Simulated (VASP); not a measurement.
Method: PBEsol GGA, VASP's PBE PAW potentials (set 64) (plane waves; VASP).

The input files of a VASP run:

### POSCAR
```
GaSb
1
    0.0000000000     3.1084970000     3.1084970000
    3.1084970000     0.0000000000     3.1084970000
    3.1084970000     3.1084970000     0.0000000000
Ga Sb
1 1
Direct
  0.0000000000   0.0000000000   0.0000000000
  0.7500000000   0.7500000000   0.7500000000
```

### KPOINTS
```
kpoints
0
gamma
 6 6 6
```

**INCAR**
```
ISIF = 2
LREAL = .False.   ! projection in real space or not
LCHARG = .False.
ALGO = Normal   ! blocked Davidson
PREC = Accurate
EDIFF = 1E-6   ! SCF stop (eV)
LASPH = .True.   ! aspherical one-centre terms
ISMEAR = 1   ! Methfessel-Paxton
SIGMA = 0.1   ! width (eV)
NELM = 100   ! most electronic steps
LMAXMIX = 4
LWAVE = .False.
GGA = PS   ! PBEsol
ENCUT = 300   ! plane-wave cut-off (eV)
SYSTEM = GaSb
```

POTCAR, in this order: Ga_d Sb (PBE.64 set). Program: vasp_std.

Output of the run:

**OSZICAR**
```
       N       E                     dE             d eps       ncg     rms          rms(c)
DAV:   1     0.645610388516E+02    0.64561E+02   -0.69919E+03   416   0.126E+03
DAV:   2    -0.361473451482E+01   -0.68176E+02   -0.66559E+02   451   0.251E+02
DAV:   3    -0.812359208114E+01   -0.45089E+01   -0.44986E+01   546   0.632E+01
DAV:   4    -0.819160756710E+01   -0.68015E-01   -0.68001E-01   459   0.864E+00
DAV:   5    -0.819342957547E+01   -0.18220E-02   -0.18220E-02   562   0.119E+00    0.295E+00
DAV:   6    -0.812540570221E+01    0.68024E-01   -0.94457E-02   567   0.559E+00    0.174E+00
DAV:   7    -0.810200216834E+01    0.23404E-01   -0.46049E-02   506   0.208E+00    0.357E-01
DAV:   8    -0.810200702132E+01   -0.48530E-05   -0.50483E-03   552   0.991E-01    0.825E-02
DAV:   9    -0.810231156670E+01   -0.30455E-03   -0.47475E-04   466   0.194E-01    0.313E-02
DAV:  10    -0.810232234740E+01   -0.10781E-04   -0.25294E-05   504   0.408E-02    0.752E-03
DAV:  11    -0.810233343325E+01   -0.11086E-04   -0.13873E-05   434   0.288E-02    0.358E-03
DAV:  12    -0.810233381080E+01   -0.37754E-06   -0.67115E-07   353   0.789E-03
   1 F= -.81023338E+01 E0= -.81022288E+01  d E =-.315118E-03
```

File OUTCAR:
```
------------------------ aborting loop because EDIFF is reached ----------------------------------------
  FORCE on cell =-STRESS in cart. coord.  units (eV):
  Direction    XX          YY          ZZ          XY          YZ          ZX
  --------------------------------------------------------------------------------------
  Total       -0.8408083     -0.8408083     -0.8408083     -0.0000000      0.0000000     -0.0000000
  in kB      -22.4246775    -22.4246775    -22.4246775     -0.0000000      0.0000000     -0.0000000
  external PRESSURE =     -22.4246775 kB  Pullay stress =       0.0000000 kB
  volume of cell :       60.07
      direct lattice vectors                 reciprocal lattice vectors
     0.000000000  3.108497000  3.108497000    -0.160849439  0.160849439  0.160849439
     3.108497000  0.000000000  3.108497000     0.160849439 -0.160849439  0.160849439
     3.108497000  3.108497000  0.000000000     0.160849439  0.160849439 -0.160849439
  FREE ENERGIE OF THE ION-ELECTRON SYSTEM (eV)
  ---------------------------------------------------
  free  energy   TOTEN  =        -8.1023338108 eV

  energy  without entropy=       -8.1020186932  energy(sigma->0) =       -8.10222877
```
(Selected blocks of OUTCAR.)

OUTCAR:
```
 val. band max:        4.2617137235   @ k =   0.0000   0.0000   0.0000

 cond. band min:       4.5092212921   @ k =   0.5000   0.0000   0.0000


 Fermi energy:         4.2823690855

 k-point     1 :       0.0000    0.0000    0.0000
  band No.  band energies     occupation
      1     -10.6391      2.00000
      2     -10.6391      2.00000
      3     -10.6391      2.00000
      4     -10.5959      2.00000
      5     -10.5959      2.00000
      6      -6.9179      2.00000
      7       3.9152      2.00000
      8       4.2617      1.34152
      9       4.2617      1.34147
     10       4.2617      1.34147
     11       7.0244      0.00000
     12       7.0244      0.00000
     13       7.0244      0.00000

 k-point     2 :       0.1667    0.0000    0.0000
  band No.  band energies     occupation
      1     -10.6450      2.00000
      2     -10.6365      2.00000
      3     -10.6365      2.00000
      4     -10.5961      2.00000
      5     -10.5961      2.00000
      6      -6.6520      2.00000
      7       1.5299      2.00000
      8       3.8872      2.00000
      9       3.8872      2.00000
     10       5.0877     -0.00000
     11       7.5354      0.00000
     12       7.5354      0.00000
     13       8.0276      0.00000

 k-point     3 :       0.3333    0.0000    0.0000
  band No.  band energies     occupation
      1     -10.6565      2.00000
      2     -10.6318      2.00000
      3     -10.6318      2.00000
      4     -10.5959      2.00000
      5     -10.5959      2.00000
      6      -5.9486      2.00000
      7      -0.7976      2.00000
      8       3.3752      2.00000
      9       3.3752      2.00000
     10       4.6965     -0.00000
     11       7.9774      0.00000
     12       7.9774      0.00000
     13      10.4311      0.00000

 k-point     4 :       0.5000    0.0000    0.0000
  band No.  band energies     occupation
      1     -10.6622      2.00000
      2     -10.6299      2.00000
      3     -10.6299      2.00000
...
```

At this cut-off the stress carries a Pulay error, which pulls relaxed volumes low. Unless said otherwise, spin-orbit coupling is left out, though it shifts the bands of the heavy elements here.

The structure comes from a computed database's GaSb entry; how it stands against other phases isn't given here. The cell was not relaxed at this level. The run is gapless, though real GaSb is a semiconductor: at Γ the threefold valence level (bands 8 to 10) is only partly filled, and the s-like conduction state (band 7) has fallen below it. The band edges printed in OUTCAR therefore don't give a gap. The run is one of a series of settings (GGA = PS against the base run), some of them coarse on purpose.
